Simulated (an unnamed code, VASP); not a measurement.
# Cross-check of Al (111) between VASP and the unnamed code

One calculation is typed for both programs; each brings its own data sets. How far apart do they land? Of the first pair: The structure shown is the start of the unnamed-code relaxation below; VASP solves that cell, so the two are compared at the walk's first step.

Main program and level: unnamed code; plane waves, with VASP 6.6.1 beside it; PBE with D3(BJ) and PBE.

## 1. Set-up

The cell holds 7 atoms: 7 Al. Cell: a = 2.816 Å, b = 2.816 Å, c = 29.795 Å, α = 90.0°, β = 90.0°, γ = 120.0°. Vacuum lies along c.

## 2. The unnamed code: relaxation, PBE with D3(BJ)

The unnamed code runs on its default PAW (the set named soft_2) files.

The two programs are compared at the cell with which this relaxation starts, whose forces are those of its first step.

The input, input.yaml:

```yaml
crystal:
  lattice:
    - [2.8159587629, 0.0, 0.0]
    - [-1.4079793815, 2.4386918247, 0.0]
    - [0.0, 0.0, 29.7953242118]
  atoms:
    - { symbol: Al, position: [0.0, 0.0, 0.2684985048] }
    - { symbol: Al, position: [0.3333333333, 0.6666666667, 0.3456656699] }
    - { symbol: Al, position: [0.6666666667, 0.3333333333, 0.4228328349] }
    - { symbol: Al, position: [0.0, 0.0, 0.5] }
    - { symbol: Al, position: [0.3333333333, 0.6666666667, 0.5771671651] }
    - { symbol: Al, position: [0.6666666667, 0.3333333333, 0.6543343301] }
    - { symbol: Al, position: [0.0, 0.0, 0.7315014952] }
hamiltonian:
  xc: pbe
  dispersion: d3bj
kpoints:
  mp_grid: { grid: [12, 12, 1] }
scf:
  occupations: { method: methfessel_paxton, width: 0.1 }
  convergence: { dr2_threshold: 1.0e-09 }
efield:
  axis: 3
  dipole_correction: true
relax:
  f_tol: 0.01
  max_steps: 40
  constraints: [{ sites: [3] }]
output:
  write_potential: true
  write_density: true
  volumetric_format: npy
```

On the command line:

```sh
$ dft run input.yaml --threads 2 --pin off --max-ram 4096MiB --backend cpu --events-out ev --progress --plain --runs-dir out
```

Numbers of over 12 decimals in the logs are rounded to 6 here.

The log of the run:

```text
Engine: dft, aarch64-unknown-linux-gnu
Pseudopotentials: kind: paw
Pseudopotential: Al, paw, valence charge 3, recommended cutoff 420 eV (normal), Al.paw
Functional definition: PBE
  parameter kappa = 0.804
  parameter beta = 0.066725
  exchange = pbe_x(kappa = kappa, mu = beta*pi^2/3)
  correlation = pbe_c(beta = beta)
Crystal: 7 atoms, lattice volume = 204.612 Å³
Basis set: ecut = 420 eV, 4047 PW (Γ), exchange–correlation on 40×40×400 points (8 copies of the dense FFT grid, shifted against one another)
Bands: 18, of which v1, the nominal top of the filled ones, is band 11 counted from 1 (10 counted from 0)
Symmetry: 6 space group operations
k-points: 19 of 144 (time reversal used)
Non-local potential: Al, projectors of the file, l = 0: 2, l = 1: 2, l = 2: 1
PAW form: soft (Blöchl's): semilocal exchange-correlation on the pseudo side does not see the compensation charge
PAW one-centre angular grid: Al, 110 points (default); XC on 64 Gauss nodes
Initial density: superposition of atomic densities (neutral atoms: chi_scale 0, normalization atom), corrected by the library's trained network
Initial wavefunctions: pseudopotential atomic-orbital guess
Functional: x = pbe(κ = 0.804, μ = 0.219515), c = pbe(β = 0.066725)
SCF iter   1: F=—  HF=-3763.903565 eV  |F-HF|=—  |Δ(HF+E_count)|=         —  Δρ=2.02e-3  dr2=2.68e-1  ethr=1.77e-3  p=0.000 e·Å  D=8.82e-15 V/Å  ΔV_dip=-0.00 eV  dr2_dipole=1.42e-9  V_vac-E_F(+/−)=4.15/4.15 eV  ⟨swp⟩=10.8  Hψ=2686  notcnv=0
efield: sawtooth ramp at fractional position 0.9500 (placed from the atoms, in the widest stretch of the axis that holds none; the zero of the levels goes with the place), width 0.1000; the density the first Hamiltonian is built on has a dipole p = 0.000 e·Å; the dipole correction subtracts the counter field D = 8.82e-15 V/Å, which shifts the + side's vacuum level by -0.00 eV against the − side's; the planar-averaged density in the ramp window peaks in size at 5.9e-5 e/Å³
preconditioner: auto → LDOS  [insulator: Δε(μ)=0.131 eV  Ē_g=7.107 eV  σ=0.100 eV  W_gap=0.85  n_scr=16 (ndim 8)  ℏωp=11.9 eV  f_vac=0.381  D(μ)=2.19/eV (n_scr^D=12)  ε∞_Penn≈3.8  β→1.0]
SCF iter   2: F=—  HF=-3763.893214 eV  |F-HF|=—  |Δ(HF+E_count)|=   1.04e-2  S|Δr|=    0.00e0  Δρ=5.89e-4  dr2=5.98e-3  ethr=1.28e-3  p=0.000 e·Å  D=5.00e-6 V/Å  ΔV_dip=-0.00 eV  dr2_dipole=2.49e-7  V_vac-E_F(+/−)=4.09/4.09 eV  ⟨swp⟩=1.4  Hψ=518  notcnv=0  defer=13
SCF iter   3: F=—  HF=-3763.893167 eV  |F-HF|=—  |Δ(HF+E_count)|=   4.70e-5  S|Δr|=    0.00e0  Δρ=1.04e-4  dr2=5.94e-4  ethr=2.85e-5  p=-0.000 e·Å  D=-4.17e-6 V/Å  ΔV_dip=0.00 eV  dr2_dipole=1.14e-6  V_vac-E_F(+/−)=4.09/4.09 eV  ⟨swp⟩=2.4  Hψ=424  notcnv=0  defer=16
SCF iter   4: F=—  HF=-3763.893155 eV  |F-HF|=—  |Δ(HF+E_count)|=   1.19e-5  S|Δr|=    0.00e0  Δρ=4.57e-5  dr2=4.00e-5  ethr=2.83e-6  p=0.000 e·Å  D=2.46e-6 V/Å  ΔV_dip=-0.00 eV  dr2_dipole=1.28e-6  V_vac-E_F(+/−)=4.08/4.08 eV  ⟨swp⟩=1.9  Hψ=402  notcnv=0  defer=16
SCF iter   5: F=—  HF=-3763.893114 eV  |F-HF|=—  |Δ(HF+E_count)|=   4.10e-5  S|Δr|=    0.00e0  Δρ=1.42e-5  dr2=1.07e-6  ethr=1.90e-7  p=-0.000 e·Å  D=-2.49e-7 V/Å  ΔV_dip=0.00 eV  dr2_dipole=7.19e-8  V_vac-E_F(+/−)=4.07/4.07 eV  ⟨swp⟩=2.2  Hψ=463  notcnv=0  defer=16
SCF iter   6: F=—  HF=-3763.893107 eV  |F-HF|=—  |Δ(HF+E_count)|=   7.55e-6  S|Δr|=    0.00e0  Δρ=4.57e-6  dr2=4.64e-7  ethr=5.11e-9  p=0.000 e·Å  D=1.03e-6 V/Å  ΔV_dip=-0.00 eV  dr2_dipole=5.70e-8  V_vac-E_F(+/−)=4.07/4.07 eV  ⟨swp⟩=2.5  Hψ=552  notcnv=0  defer=16
SCF iter   7: F=—  HF=-3763.893107 eV  |F-HF|=—  |Δ(HF+E_count)|=   2.86e-9  S|Δr|=    0.00e0  Δρ=1.34e-6  dr2=3.49e-8  ethr=2.21e-9  p=-0.000 e·Å  D=-2.52e-7 V/Å  ΔV_dip=0.00 eV  dr2_dipole=7.31e-9  V_vac-E_F(+/−)=4.07/4.07 eV  ⟨swp⟩=2.4  Hψ=419  notcnv=0  defer=16
SCF iter   8: F=—  HF=-3763.893107 eV  |F-HF|=—  |Δ(HF+E_count)|=   5.76e-9  S|Δr|=    0.00e0  Δρ=4.87e-7  dr2=5.41e-9  ethr=1.66e-10  p=0.000 e·Å  D=2.04e-7 V/Å  ΔV_dip=-0.00 eV  dr2_dipole=2.40e-9  V_vac-E_F(+/−)=4.07/4.07 eV  ⟨swp⟩=2.4  Hψ=480  notcnv=0  defer=16
SCF iter   9: F=-3763.893107 eV  HF=-3763.893107 eV  |F-HF|=1.63e-10  |Δ(HF+E_count)|=   1.61e-9  S|Δr|=    0.00e0  Δρ=2.02e-7  dr2=2.77e-10  ethr=4.76e-12  p=0.000 e·Å  D=2.39e-8 V/Å  ΔV_dip=-0.00 eV  dr2_dipole=1.11e-13  V_vac-E_F(+/−)=4.07/4.07 eV  ⟨swp⟩=8.1  Hψ=1791  notcnv=0
SCF 1 converged in 9 iterations: F = -3763.893107 eV  dr2 = 2.77e-10
  greatest PAW one-centre occupation: 0.461 electrons in one spin orbital (limit 2), on the Al atom at site 0 (counted from 0), in its partial waves of l = 0
relax step   1: F+E_penalty+E_count = -3763.89310690 eV  Δ(F+E_penalty+E_count) = +0.000e0 eV  max|allowed force component| = 1.795e-1 eV/Å  Δτ_max = 0.0000 Å  (9 SCF iters, accepted)
[...]
relax step   2: F+E_penalty+E_count = -3763.89799657 eV  Δ(F+E_penalty+E_count) = -4.890e-3 eV  max|allowed force component| = 5.858e-2 eV/Å  Δτ_max = 0.0353 Å  (7 SCF iters, accepted)
[...]
relax step   3: F+E_penalty+E_count = -3763.89866517 eV  Δ(F+E_penalty+E_count) = -6.686e-4 eV  max|allowed force component| = 1.165e-3 eV/Å  Δτ_max = 0.0102 Å  (6 SCF iters, accepted)
NSCF: frozen V_eff on 19 k-points
the band table was solved once a step of the walk had ended and its energy, with any forces and stress, was formed, with the checks that follow a solve (3288 applications of the Hamiltonian). They found nothing against the state; the energy, forces and stress were not computed again (output.eigenvalues in the input reference)
WARN: The output density's exchange-correlation potential varies sharply where the density is thin. Do not read a vacuum level from v_tot or v_xc, or from such a field of the output density. On a cell that repeats whose density bears no net charge and no dipole along the vacuum's axis use v_es (v_loc + v_h of the components); under efield.dipole_correction with no amplitude use v_es + v_field, which holds any externa [...]
SCF converged after 6 iterations
Stability not checked: this state was not tested for a lower state beside it, because cold or Methfessel-Paxton smearing, or corrected tetrahedra, fill the levels in a way that the test cannot read (fill_not_monotonic; see scf.lower_state_search)
Free energy (F): -3763.898665 eV
Harris-Foulkes:  -3763.898665 eV  (|F-HF|=2.15e-9)
Internal energy: -3763.899279 eV  (E = F + TS)
E sigma→0 (E₀):  -3763.898819 eV
Entropy (-TS):   0.000614 eV (0.088 meV/atom)
Fermi energy:    2.647535 eV
Dipole field:    D = 0.000000 V/Å  (p = 0.000000 e·Å, saw-weighted, corrected)
Work function:   Φ+ = 4.0746 eV   Φ− = 4.0746 eV
Levels:          The Fermi level and band energies are counted from a zero that moves with the ramp; work functions are not
--- Per-component energies (eV) ---
  E_band       = -33.977178
  E_kinetic    = 159.926683
  E_local      = -6029.634382  (includes V_loc(G=0)·N_el)
  E_nonlocal   = 73.241115
  E_hartree    = 2995.319433
  E_xc         = -277.817763
  E_vxc        = -202.193093  (∫ρ·V_xc dr)
  E_paw        = -3271.730558  (= ΣΔE_a)
  E_vpaw       = -25.956164  (= ΣTr[D̂ρ^β])
  E_aug_tail   = -0.000015  (compensation charges beyond the density's cutoff)
  E_efield     = 0.000000  (sawtooth field / dipole correction)
  E_vefield    = -0.000000  (∫n·V_field dr)
  E_ewald      = 2588.902601
  E_disp       = -2.106393  (pairwise vdW)
  E_smearing   = 0.000614  (= −TS)
  E_closure    = 0.000000  (closes the sum)
  Σ components = -3763.898665   (vs F -3763.898665, Δ=0.00e0)
--- Forces (eV/Å), atoms counted from 1 ---
  atom   1  Al    -0.00000000    -0.00000000    -0.00012078
  atom   2  Al    -0.00000000    -0.00000000     0.00116531
  atom   3  Al     0.00000000     0.00000000     0.00098936
  atom   4  Al     0.00000000     0.00000000     0.00000034
  atom   5  Al    -0.00000000    -0.00000000    -0.00098956
  atom   6  Al     0.00000000     0.00000000    -0.00116474
  atom   7  Al     0.00000000     0.00000000     0.00011997
  max |Σ_I F_I| component: 1.09e-7 eV/Å
--- Band table (eV; the first three rows and the last of 19) ---
  k-point 0: bands = [... 7 lower, -1.2313, 0.6594, 2.5342, 4.3319, 5.7912, 6.4383, 7.3887, 7.4775, ... 3 higher]
  k-point 1: bands = [... 7 lower, -1.0702, 0.8204, 2.6924, 4.4880, 5.9509, 6.6075, 7.5466, 7.6412, ... 3 higher]
  k-point 2: bands = [... 7 lower, -0.5878, 1.2993, 3.1577, 4.9349, 6.3909, 7.0913, 7.8161, 8.0964, ... 3 higher]
  k-point 18: bands = [... 7 lower, 0.4324, 0.6164, 1.1543, 1.1543, 1.2343, 2.0848, 2.0848, 3.2525, ... 3 higher]
--- Relaxed structure (3 steps of the walk, 3 accepted, 0 SCFs on fresh bases) ---
  F+E_penalty+E_count = -3763.89866517 eV   max|allowed force component| = 1.165e-3 eV/Å
  atoms:
    - { symbol: Al, position: [0, 0, 0.267656] }
    - { symbol: Al, position: [0.333333, 0.666667, 0.346048] }
    - { symbol: Al, position: [0.666667, 0.333333, 0.422625] }
    - { symbol: Al, position: [0.0, 0.0, 0.5] }
    - { symbol: Al, position: [0.333333, 0.666667, 0.577375] }
    - { symbol: Al, position: [0.666667, 0.333333, 0.653952] }
    - { symbol: Al, position: [0, 0, 0.732344] }
```

Wall time 23 s (2 threads of Arm Neoverse N1, shared host); peak memory 0.38 GiB.

## 3. VASP: single point, PBE with D3(BJ), start cell, pair 1

The same cell, functional, mesh and smearing now go to VASP, with its own data sets.

Lines of VASP's logs that name or quote its potential files are left out.

The input, INCAR:

```
SYSTEM = Al
PREC = Accurate
ENCUT = 400
EDIFF = 1E-06
NELM = 120
ISMEAR = 1
SIGMA = 0.1
LREAL = .FALSE.
ALGO = Normal
GGA = PE
IVDW = 12
NBANDS = 17
LORBIT = 11
LWAVE = .FALSE.
LCHARG = .FALSE.
ISIF = 2
LDIPOL = .TRUE.
IDIPOL = 3
DIPOL = 0.5 0.5 0.5
LVHAR = .TRUE.
LASPH = .TRUE.
GGA_COMPAT = .FALSE.
NELMDL = -8
KPAR = 2
```

The input, POSCAR:

```
Al
1.0
    2.8159587629      0.0000000000      0.0000000000
   -1.4079793815      2.4386918247      0.0000000000
    0.0000000000      0.0000000000     29.7953242118
Al
7
Direct
    0.0000000000      0.0000000000      0.2684985083
    0.3333333333      0.6666666667      0.3456656666
    0.6666666667      0.3333333333      0.4228328250
    0.0000000000      0.0000000000      0.5000000000
    0.3333333333      0.6666666667      0.5771671750
    0.6666666667      0.3333333333      0.6543343334
    0.0000000000      0.0000000000      0.7315014916
```

The input, KPOINTS:

```
Automatic mesh
0
Gamma
12 12 1
0 0 0
```

Potentials, in the order of the species: Al (PBE family, release 64).

On the command line:

```sh
$ mpirun -np 2 vasp_std
```

The log of the run:

```text
[banner, memory and clock lines left out]
running    2 mpi-ranks, on    1 nodes
 distrk:  each k-point on    1 cores,    2 groups
 distr:  one band on    1 cores,    1 groups

 POSCAR found type information on POSCAR Al
 POSCAR found :  1 types and       7 ions
 LDA part: xc-table for (Slater+PW92), standard interpolation
 POSCAR, INCAR and KPOINTS ok, starting setup
 FFT: planning ... GRIDC
 FFT: planning ... GRID_SOFT
 FFT: planning ... GRID
 WAVECAR not read
 entering main loop
       N       E                     dE             d eps       ncg     rms          rms(c)
DAV:   1     0.454404403676E+02    0.45440E+02   -0.60405E+03   646   0.731E+02
DAV:   2    -0.231777937125E+02   -0.68618E+02   -0.65168E+02   835   0.129E+02
DAV:   3    -0.262238087046E+02   -0.30460E+01   -0.29726E+01   912   0.281E+01
DAV:   4    -0.263360259894E+02   -0.11222E+00   -0.11214E+00  1041   0.594E+00
DAV:   5    -0.263384345352E+02   -0.24085E-02   -0.24082E-02  1008   0.811E-01
DAV:   6    -0.263385626717E+02   -0.12814E-03   -0.12813E-03  1082   0.163E-01
DAV:   7    -0.263385639269E+02   -0.12553E-05   -0.12555E-05  1023   0.170E-02
DAV:   8    -0.263385639758E+02   -0.48850E-07   -0.48919E-07   761   0.325E-03    0.391E+00
DAV:   9    -0.269278357875E+02   -0.58927E+00   -0.19639E+01   803   0.146E+01    0.360E+00
DAV:  10    -0.256487366488E+02    0.12791E+01   -0.14818E+01   870   0.132E+01    0.197E+00
DAV:  11    -0.255106752736E+02    0.13806E+00   -0.98537E-01   808   0.376E+00    0.604E-01
DAV:  12    -0.254909685050E+02    0.19707E-01   -0.84955E-02   860   0.150E+00    0.329E-01
DAV:  13    -0.254895332710E+02    0.14352E-02   -0.81848E-03   847   0.500E-01    0.212E-01
DAV:  14    -0.254878711668E+02    0.16621E-02   -0.11348E-03   854   0.171E-01    0.133E-01
[...]
DAV:  20    -0.254870678321E+02   -0.69826E-04   -0.96177E-06   688   0.114E-02    0.505E-03
DAV:  21    -0.254870541880E+02    0.13644E-04   -0.23502E-05   664   0.119E-02    0.595E-03
DAV:  22    -0.254871419786E+02   -0.87791E-04   -0.12738E-05   690   0.970E-03    0.131E-02
DAV:  23    -0.254871644396E+02   -0.22461E-04   -0.36758E-06   624   0.673E-03    0.751E-03
DAV:  24    -0.254871713896E+02   -0.69501E-05   -0.65442E-07   502   0.286E-03    0.185E-03
DAV:  25    -0.254871780035E+02   -0.66139E-05   -0.71071E-07   473   0.220E-03    0.149E-03
DAV:  26    -0.254871790204E+02   -0.10168E-05   -0.57709E-08   455   0.102E-03    0.755E-04
DAV:  27    -0.254871795715E+02   -0.55116E-06   -0.24836E-08   430   0.679E-04
   1 F= -.27596902E+02 E0= -.27597379E+02  d E =0.143227E-02
```

From OUTCAR (step 3):

```text
ion  position               nearest neighbor table
   1  0.000  0.000  0.268-   2 2.82   2 2.82   2 2.82
   2  0.333  0.667  0.346-   1 2.82   1 2.82   1 2.82   3 2.82   3 2.82   3 2.82
   3  0.667  0.333  0.423-   2 2.82   2 2.82   2 2.82   4 2.82   4 2.82   4 2.82
   4  0.000  0.000  0.500-   3 2.82   5 2.82   3 2.82   5 2.82   3 2.82   5 2.82
   5  0.333  0.667  0.577-   6 2.82   6 2.82   6 2.82   4 2.82   4 2.82   4 2.82
   6  0.667  0.333  0.654-   7 2.82   7 2.82   7 2.82   5 2.82   5 2.82   5 2.82
   7  0.000  0.000  0.732-   6 2.82   6 2.82   6 2.82

  LATTYP: Found a hexagonal cell.
 ALAT       =     2.8159587629
 C/A-ratio  =    10.5808808724

 Subroutine GETGRP returns: Found 12 space group operations
 (whereof 12 operations were pure point group operations)

The static configuration has the point symmetry D_3d.

 Found     19 irreducible k-points:

   k-points           NKPTS =     19   k-points in BZ     NKDIM =     19   number of bands    NBANDS=     17

   dimension x,y,z NGX =    18 NGY =   18 NGZ =  196
   dimension x,y,z NGXF=    36 NGYF=   36 NGZF=  392

   ENCUT  =  400.0 eV  29.40 Ry    5.42 a.u.   4.59  4.59 48.59*2*pi/ulx,y,z

   NELECT =      21.0000    total number of electrons

 k-points in reciprocal lattice and weights: Automatic mesh
   0.00000000  0.00000000  0.00000000       0.007
   0.08333333 -0.00000000  0.00000000       0.042
   0.16666667 -0.00000000  0.00000000       0.042
   0.25000000 -0.00000000  0.00000000       0.042
   0.33333333 -0.00000000  0.00000000       0.042
   0.41666667 -0.00000000  0.00000000       0.042
   0.50000000 -0.00000000  0.00000000       0.021
   0.08333333  0.08333333  0.00000000       0.042
   0.16666667  0.08333333  0.00000000       0.083
[...]
0.33333333  0.25000000  0.00000000       0.083
   0.33333333  0.33333333  0.00000000       0.014

 dipolmoment           0.000000      0.000000      0.000000 electrons x Angstroem

 average (electrostatic) potential at core
       1 -77.8840       2 -77.7526       3 -77.7429       4 -77.7245       5 -77.7429
       6 -77.7526       7 -77.8840

 E-fermi :   2.6865

 k-point     1 :       0.0000    0.0000    0.0000
  band No.  band energies     occupation
    ...
      6      -4.2233      2.00000
      7      -2.6650      2.00000
      8      -1.1996      2.00000
      9       0.6981      2.00000
     10       2.5900      2.04217
     11       4.4139     -0.00000
     12       5.8525      0.00000
     13       6.4976      0.00000
     14       7.4696      0.00000
     15       7.5094      0.00000
    ...

 k-point     2 :       0.0833   -0.0000    0.0000
  band No.  band energies     occupation
    ...
      5      -5.3672      2.00000
      6      -4.0550      2.00000
      7      -2.4966      2.00000
      8      -1.0384      2.00000
      9       0.8591      2.00000
     10       2.7482      0.14524
     11       4.5697     -0.00000
     12       6.0125      0.00000
     13       6.6668      0.00000
     14       7.6268      0.00000
    ...

 k-point     3 :       0.1667   -0.0000    0.0000
  band No.  band energies     occupation
    ...
      5      -4.8602      2.00000
      6      -3.5516      2.00000
      7      -1.9944      2.00000
      8      -0.5556      2.00000
      9       1.3380      2.00000
     10       3.2132     -0.00000
     11       5.0145      0.00000
     12       6.4525      0.00000
     13       7.1497      0.00000
     14       7.8673      0.00000
    ...

 Edisp (eV)   -2.10972

  Total      -0.76739    -0.76739     0.38160     0.00000     0.00000     0.00000
  in kB      -6.00894    -6.00894     2.98803     0.00000     0.00000     0.00000
  external pressure =       -3.01 kB  Pullay stress =        0.00 kB

  energy-cutoff  :      400.00
  volume of cell :      204.61
      direct lattice vectors                 reciprocal lattice vectors
     2.815958763  0.000000000  0.000000000     0.355118837  0.205027956  0.000000000
    -1.407979381  2.438691825  0.000000000     0.000000000  0.410055912  0.000000000
     0.000000000  0.000000000 29.795324212     0.000000000  0.000000000  0.033562313

 POSITION                                       TOTAL-FORCE (eV/Angst)
 -----------------------------------------------------------------------------------
      0.00000      0.00000      8.00000         0.000000      0.000000     -0.122691
     -0.00000      1.62579     10.29922        -0.000000      0.000000      0.179540
      1.40798      0.81290     12.59844        -0.000000     -0.000000     -0.080201
      0.00000      0.00000     14.89766         0.000000      0.000000      0.000000
     -0.00000      1.62579     17.19688        -0.000000      0.000000      0.080201
      1.40798      0.81290     19.49610         0.000000     -0.000000     -0.179540
      0.00000      0.00000     21.79532        -0.000000     -0.000000      0.122691
 -----------------------------------------------------------------------------------
    total drift:                                0.000000     -0.000000      0.000000

  FREE ENERGIE OF THE ION-ELECTRON SYSTEM (eV)
  ---------------------------------------------------
  free  energy   TOTEN  =       -27.5969019120 eV

  energy  without entropy=      -27.5983341804  energy(sigma->0) =      -27.59737933

 vacuum level on the upper side and lower side of the slab         6.760         6.760

 total charge
# of ion       s       p       d       tot
------------------------------------------
    1        0.448   0.323   0.000   0.771
    2        0.427   0.358   0.000   0.786
    3        0.429   0.355   0.000   0.784
    4        0.431   0.354   0.000   0.785
    5        0.429   0.355   0.000   0.784
    6        0.427   0.358   0.000   0.786
    7        0.448   0.323   0.000   0.771
--------------------------------------------------
tot          3.040   2.426   0.000   5.467

[... 3 further parts left out ...]
```

Dispersion corrections of this kind ignore metallic screening and tend to overbind metals.

## 4. Side by side

Known differences besides the potentials themselves: the cutoff is 420 eV in the unnamed code and 400 eV in VASP. Total energies have different zeros and are not compared.

Forces (eV/Å; atoms numbered as in POSCAR):

| atom | unnamed code x, y, z | VASP x, y, z |
| --- | --- | --- |
| Al1 | 0.000, 0.000, -0.124 | 0.000, 0.000, -0.123 |
| Al2 | 0.000, 0.000, 0.180 | 0.000, 0.000, 0.180 |
| Al3 | 0.000, 0.000, -0.080 | 0.000, 0.000, -0.080 |
| Al4 | 0.000, 0.000, 0.000 | 0.000, 0.000, 0.000 |
| Al5 | 0.000, 0.000, 0.080 | 0.000, 0.000, 0.080 |
| Al6 | 0.000, 0.000, -0.180 | 0.000, 0.000, -0.180 |
| Al7 | 0.000, 0.000, 0.124 | 0.000, 0.000, 0.123 |

The forces differ by 0.6 meV/Å r.m.s., which is 0.8 % of the r.m.s. force of 0.072 eV/Å (both taken over all components). Where the cell holds vacuum, a pressure given here is an average over it and none of the material.

## 5. The unnamed code: relaxation, PBE with D3(BJ)

This run makes the geometry at which the two programs are then compared.

The structure compared here is the end of the unnamed-code relaxation.

This is the run of step 2 again, met here at its other cell.

(Continued in part 2 of 2.)

[Lines on the potential files, build, host, timing and source positions are cut from VASP's logs without a mark.]

[Logs are printed without paths, hosts, clocks, repeated set-up lines and the standing remarks that a program may print on its own settings, such as how far it seeks lower states.]

[Hosts, paths, dates, database ids (printed as entryN), source tags and the programs' standing remarks are cut or masked in the printed files.]

[VASP runs that did not converge can be left out without a line of their own.]
